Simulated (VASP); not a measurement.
OSZICAR of a VASP run on LiH (rock salt):

File OSZICAR:
```
       N       E                     dE             d eps       ncg     rms          rms(c)
DAV:   1    -0.237763886501E+01   -0.23776E+01   -0.14450E+03  1044   0.581E+02
DAV:   2    -0.734198688298E+01   -0.49643E+01   -0.47225E+01  1458   0.688E+01
DAV:   3    -0.741601589016E+01   -0.74029E-01   -0.74029E-01  1206   0.809E+00
DAV:   4    -0.741663110097E+01   -0.61521E-03   -0.61521E-03  1416   0.678E-01
DAV:   5    -0.741663357341E+01   -0.24724E-05   -0.24724E-05  1254   0.338E-02    0.275E+00
DAV:   6    -0.684106447596E+01    0.57557E+00   -0.16200E-01  1566   0.342E+00    0.182E+00
DAV:   7    -0.717540491668E+01   -0.33434E+00   -0.86841E-01  1140   0.527E+00    0.989E-01
DAV:   8    -0.673139398441E+01    0.44401E+00   -0.23877E-01  1056   0.391E+00    0.212E-01
DAV:   9    -0.679147963541E+01   -0.60086E-01   -0.75680E-02  1044   0.348E+00    0.945E-02
DAV:  10    -0.681850775938E+01   -0.27028E-01   -0.24364E-02  1038   0.137E+00    0.844E-02
DAV:  11    -0.682041917274E+01   -0.19114E-02   -0.12880E-03  1128   0.342E-01    0.110E-02
DAV:  12    -0.682030888407E+01    0.11029E-03   -0.12980E-04  1080   0.131E-01    0.682E-03
DAV:  13    -0.682045420632E+01   -0.14532E-03   -0.60960E-05  1020   0.931E-02    0.186E-03
DAV:  14    -0.682046657279E+01   -0.12366E-04   -0.94694E-06  1176   0.431E-02    0.334E-04
DAV:  15    -0.682046948006E+01   -0.29073E-05   -0.38758E-07   552   0.823E-03
   1 F= -.68204695E+01 E0= -.68204695E+01  d E =-.682047E+01
```

**Question.** Which electronic solver shows in the log?

**Answer.** It is blocked Davidson (ALGO = Normal, or the opening steps of other solvers). The INCAR had ALGO = Normal.

**Question.** Did the run reach its convergence thresholds?

**Answer.** Yes, though this doesn't show that the energy is converged with the plane-wave cutoff or the k-mesh. It stopped with EDIFF = 1E-5, NELM = 100, NSW = 20 and EDIFFG = -0.03 after 1 ionic step (r2SCAN meta-GGA, plane waves, VASP's PBE PAW potentials (set 64)).

The compound is LiH in the rock salt structure. It was relaxed first, which changed the volume by -6 %.
